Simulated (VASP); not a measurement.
Data:

```
Sn
1.0
    0.00000     3.24450     3.24450
    3.24450     0.00000     3.24450
    3.24450     3.24450     0.00000
Sn
2
Direct
  0.00000   0.00000   0.00000
  0.25000   0.25000   0.25000
```

Method: PW91 GGA, VASP's PBE PAW potentials (set 64) (plane waves; VASP). Run with 520 eV cut-off, 6×6×6 Γ-centred mesh, Gaussian smearing of 0.050 eV, potentials Sn_d.

Energy and stress use the plane-wave basis of the starting cell.

Problem. The ions, cell shape and volume are relaxed. Which structure does the run end with?

Solution. 
```
Sn
1.0
    0.00000     3.32433     3.32433
    3.32433     0.00000     3.32433
    3.32433     3.32433     0.00000
Sn
2
Direct
  0.00000   0.00000   0.00000
  0.25000   0.25000   0.25000
```
Space group Fd-3m (227), at a tolerance of 0.03 Å.

Problem. How do energy and volume change from the first to the last step?

Solution. The energy (σ→0) changes by -24.2 meV/atom and the volume by +7.6 %, in 3 ionic steps.

```json
[
 {"step": "1", "E(σ→0) (eV)": "-7.6768", "max force (eV/Å)": "0.000", "pressure (GPa)": "3.22", "volume (Å³)": "68.31"},
 {"step": "2", "E(σ→0) (eV)": "-7.7203", "max force (eV/Å)": "0.000", "pressure (GPa)": "-0.84", "volume (Å³)": "75.32"},
 {"step": "3", "E(σ→0) (eV)": "-7.7252", "max force (eV/Å)": "0.000", "pressure (GPa)": "-0.01", "volume (Å³)": "73.48"}
]
```

The crystal is elemental Sn in the diamond structure, grey tin, stable below 13 °C. This run relaxes it. Symmetry was kept, so distortions that lower it aren't found.
